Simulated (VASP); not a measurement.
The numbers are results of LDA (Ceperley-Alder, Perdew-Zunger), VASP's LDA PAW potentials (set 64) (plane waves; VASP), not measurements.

The input files of a VASP run:

KPOINTS:
```
kpoints
0
G
 7 7 4
```

**POSCAR**
```
HfS2
1
    1.7804108619    -3.0837618677    -0.0000000000
    1.7804108619     3.0837618677     0.0000000000
   -0.0000000000     0.0000000000     5.6826763642
Hf S
1 2
Direct
  0.0000000000   1.0000000000   0.0000000000
  0.3333330000   0.6666670000   0.2531653081
  0.6666670000   0.3333330000   0.7468346919
```

**INCAR**
```
PREC=Accurate
EDIFF=1E-6   # SCF stop (eV)
SIGMA=0.05
NELM=100   # most electronic steps
LREAL=.False.
LASPH=.True.   # aspherical one-centre terms
LMAXMIX=6   # l cut-off of mixed one-centre charges
ISIF=3   # ions, shape and volume
ISMEAR=0   # Gaussian
NSW=60   # most ionic steps
ENCUT=400   # plane-wave cut-off (eV)
LCHARG=.False.
LWAVE=.False.
SYSTEM=HfS2
IBRION=2   # conjugate gradients
ALGO=Normal
EDIFFG=-0.02
```

POTCAR, in this order: Hf_pv S (LDA.64 set). Program: vasp_std.

Output of the run:

**OUTCAR**
```
 ion  position               nearest neighbor table
   1  0.000  0.000  0.000-   2 2.51   3 2.51   3 2.51   2 2.51   3 2.51   2 2.51
   2  0.333  0.667  0.253-   1 2.51   1 2.51   1 2.51
   3  0.667  0.333  0.747-   1 2.51   1 2.51   1 2.51
  LATTYP: Found a hexagonal cell.
 ALAT       =     3.5608215476
 C/A-ratio  =     1.5958891195
 Subroutine PRICEL returns:
 Original cell was already a primitive cell.
 Subroutine GETGRP returns: Found 12 space group operations
The static configuration has the point symmetry D_3d.
The dynamic configuration has the point symmetry D_3d.
 Subroutine INISYM returns: Found 12 space group operations
 Subroutine IBZKPT returns following result:
 Found     28 irreducible k-points:

 Following reciprocal coordinates:
            Coordinates               Weight
  0.000000  0.000000  0.000000      1.000000
  0.142857  0.000000  0.000000      6.000000
  0.285714  0.000000  0.000000      6.000000
  0.428571  0.000000  0.000000      6.000000
  0.142857  0.142857  0.000000      6.000000
  0.285714  0.142857  0.000000     12.000000
  0.428571  0.142857  0.000000      6.000000
  0.285714  0.285714  0.000000      6.000000
  0.000000  0.000000  0.250000      2.000000
  0.142857  0.000000  0.250000      6.000000
  0.000000  0.142857  0.250000      6.000000
  0.285714  0.000000  0.250000      6.000000
  0.000000  0.285714  0.250000      6.000000
  0.428571  0.000000  0.250000      6.000000
  0.000000  0.428571  0.250000      6.000000
  0.142857  0.142857  0.250000     12.000000
  0.285714  0.142857  0.250000     12.000000
 -0.142857  0.428571  0.250000     12.000000
  0.428571  0.142857  0.250000     12.000000
  0.285714  0.285714  0.250000     12.000000
  0.000000  0.000000  0.500000      1.000000
  0.142857  0.000000  0.500000      6.000000
  0.285714  0.000000  0.500000      6.000000
  0.428571  0.000000  0.500000      6.000000
  0.142857  0.142857  0.500000      6.000000
  0.285714  0.142857  0.500000     12.000000
  0.428571  0.142857  0.500000      6.000000
  0.285714  0.285714  0.500000      6.000000
   k-points           NKPTS =     28   k-points in BZ     NKDIM =     28   number of bands    NBANDS=     15
   number of dos      NEDOS =    301   number of ions     NIONS =      3
   total plane-waves  NPLWV =  23040
   dimension x,y,z NGX =    24 NGY =   24 NGZ =   40
   dimension x,y,z NGXF=    48 NGYF=   48 NGZF=   80
   ions per type =               1   2
   PREC   = accura    normal or accurate (medium, high low for compatibility)
   ISTART =      0    job   : 0-new  1-cont  2-samecut
   ICHARG =      2    charge: 1-file 2-atom 10-const
   ISPIN  =      1    spin polarized calculation?
   LNONCOLLINEAR =      F non collinear calculations
   LSORBIT =      F    spin-orbit coupling
   INIWAV =      1    electr: 0-lowe 1-rand  2-diag
   ENCUT  =  400.0 eV  29.40 Ry    5.42 a.u.   5.81  5.81  9.27*2*pi/ulx,y,z
   NELM   =    100;   NELMIN=  2; NELMDL= -5     # of ELM steps
   EDIFF  = 0.1E-05   stopping-criterion for ELM
   LREAL  =      F    real-space projection
   NLSPLINE    = F    spline interpolate recip. space projectors
   LMAXMIX     =    6 max onsite mixed and CHGCAR
   VOSKOWN=      0    Vosko Wilk Nusair interpolation
   EDIFFG = -.2E-01   stopping-criterion for IOM
   NSW    =     60    number of steps for IOM
   NBLOCK =      1;   KBLOCK =     60    inner block; outer block
   IBRION =      2    ionic relax: 0-MD 1-quasi-New 2-CG
   NFREE  =      1    steps in history (QN), initial steepest desc. (CG)
   ISIF   =      3    stress and relaxation
   ISYM   =      2    0-nonsym 1-usesym 2-fastsym
   TEIN   =    0.0    initial temperature
   TEBEG  =    0.0;   TEEND  =   0.0 temperature during run
...
```

File OSZICAR:
```
       N       E                     dE             d eps       ncg     rms          rms(c)
DAV:   1     0.772542014119E+02    0.77254E+02   -0.96924E+03   864   0.107E+03
DAV:   2    -0.221428166203E+02   -0.99397E+02   -0.97607E+02  1085   0.231E+02
DAV:   3    -0.265079835414E+02   -0.43652E+01   -0.43572E+01  1190   0.454E+01
DAV:   4    -0.265544000122E+02   -0.46416E-01   -0.46407E-01  1130   0.556E+00
DAV:   5    -0.265553494191E+02   -0.94941E-03   -0.94933E-03  1205   0.696E-01    0.550E+01
DAV:   6    -0.250083991197E+02    0.15470E+01   -0.52070E+00   987   0.114E+01    0.397E+01
DAV:   7    -0.249234747009E+02    0.84924E-01   -0.15613E+00  1141   0.790E+00    0.325E+00
DAV:   8    -0.248746988758E+02    0.48776E-01   -0.21353E-01  1022   0.307E+00    0.190E+00
DAV:   9    -0.248707291499E+02    0.39697E-02   -0.36376E-02  1120   0.119E+00    0.736E-01
DAV:  10    -0.248708142545E+02   -0.85105E-04   -0.29679E-03  1134   0.339E-01    0.289E-01
DAV:  11    -0.248708965253E+02   -0.82271E-04   -0.59149E-04  1106   0.152E-01    0.500E-01
DAV:  12    -0.248708103540E+02    0.86171E-04   -0.34461E-04  1071   0.111E-01    0.509E-02
DAV:  13    -0.248708116797E+02   -0.13257E-05   -0.18491E-05  1195   0.307E-02    0.497E-03
DAV:  14    -0.248708116876E+02   -0.78835E-08   -0.35933E-07   791   0.443E-03
   1 F= -.24870812E+02 E0= -.24870812E+02  d E =-.248708E+02
       N       E                     dE             d eps       ncg     rms          rms(c)
DAV:   1    -0.248710399644E+02   -0.22828E-03   -0.85617E-03   910   0.662E-01    0.127E-01
DAV:   2    -0.248709496103E+02    0.90354E-04   -0.63910E-04  1148   0.147E-01    0.603E-02
DAV:   3    -0.248709348835E+02    0.14727E-04   -0.40639E-05  1113   0.437E-02    0.371E-02
DAV:   4    -0.248709255283E+02    0.93552E-05   -0.13436E-05  1229   0.267E-02    0.137E-02
DAV:   5    -0.248709242009E+02    0.13274E-05   -0.16393E-06   763   0.981E-03    0.951E-03
DAV:   6    -0.248709240745E+02    0.12640E-06   -0.55035E-07   651   0.577E-03
   2 F= -.24870924E+02 E0= -.24870924E+02  d E =-.112387E-03
```

**OUTCAR**
```
------------------------ aborting loop because EDIFF is reached ----------------------------------------
  FORCE on cell =-STRESS in cart. coord.  units (eV):
  Direction    XX          YY          ZZ          XY          YZ          ZX
  --------------------------------------------------------------------------------------
  Total       -0.0177129     -0.0177129     -0.0052681     -0.0000000      0.0000000      0.0000000
  in kB       -0.4551560     -0.4551560     -0.1353712     -0.0000000      0.0000000      0.0000000
  external PRESSURE =      -0.3485611 kB  Pullay stress =       0.0000000 kB
  volume of cell :       62.35
      direct lattice vectors                 reciprocal lattice vectors
     1.779225252 -3.081708332 -0.000000000     0.281021191 -0.162247671  0.000000000
     1.779225252  3.081708332 -0.000000000     0.281021191  0.162247671  0.000000000
     0.000000000  0.000000000  5.685757297     0.000000000  0.000000000  0.175878067
  FREE ENERGIE OF THE ION-ELECTRON SYSTEM (eV)
  ---------------------------------------------------
  free  energy   TOTEN  =       -24.8709240745 eV

  energy  without entropy=      -24.8709240745  energy(sigma->0) =      -24.87092407

 reached required accuracy - stopping structural energy minimisation
```
(Selected blocks of OUTCAR.)

File CONTCAR:
```
HfS2
   1.00000000000000
     1.7792252524070484   -3.0817083322267318   -0.0000000000000000
     1.7792252524070484    3.0817083322267318   -0.0000000000000000
     0.0000000000000000    0.0000000000000000    5.6857572967199017
  Hf              S
     1     2
Direct
     1.0000000000000000    1.0000000000000000    0.0000000000000000
     0.3333330000000032    0.6666669999999968    0.2534166900906687
     0.6666669999999968    0.3333330000000032    0.7465833099093313
```

OUTCAR:
```
 val. band max:        4.0107340489   @ k =   0.0000   0.0000   0.0000

 cond. band min:       4.6986311001   @ k =   0.4286   0.0000   0.5000


 Fermi energy:         4.2605821074

 k-point     1 :       0.0000    0.0000    0.0000
  band No.  band energies     occupation
      1     -26.6274      2.00000
      2     -26.4972      2.00000
      3     -26.4972      2.00000
      4      -9.5151      2.00000
      5      -7.5132      2.00000
      6      -1.3736      2.00000
      7       0.9634      2.00000
      8       0.9635      2.00000
      9       3.8508      2.00000
     10       3.8508      2.00000
     11       4.0107      2.00000
     12       5.7032      0.00000
     13       5.7032      0.00000
     14       6.2573      0.00000
     15       9.2099      0.00000

 k-point     2 :       0.1429    0.0000    0.0000
  band No.  band energies     occupation
      1     -26.6179      2.00000
      2     -26.5456      2.00000
      3     -26.5079      2.00000
      4      -9.2558      2.00000
      5      -7.5631      2.00000
      6      -1.0520      2.00000
      7       0.7119      2.00000
      8       1.0939      2.00000
      9       2.4538      2.00000
     10       3.2840      2.00000
     11       3.9040      2.00000
     12       5.6245      0.00000
     13       6.3573      0.00000
     14       6.6367      0.00000
     15       8.8531      0.00000

 k-point     3 :       0.2857    0.0000    0.0000
  band No.  band energies     occupation
      1     -26.6529      2.00000
      2     -26.5960      2.00000
      3     -26.5321      2.00000
      4      -8.6160      2.00000
      5      -7.6646      2.00000
      6      -0.3338      2.00000
      7       0.3301      2.00000
      8       0.7555      2.00000
      9       1.2974      2.00000
     10       2.6558      2.00000
     11       3.0284      2.00000
     12       5.1645      0.00000
     13       7.1880      0.00000
     14       7.4135      0.00000
     15       9.7793      0.00000
...
```

Unless said otherwise, spin-orbit coupling is left out, though it shifts the bands of the heavy elements here.

The compound is HfS2 in the 1T layered structure. This run relaxes it. Symmetry was kept, so distortions that lower it aren't found. The start is the result of an earlier pass.
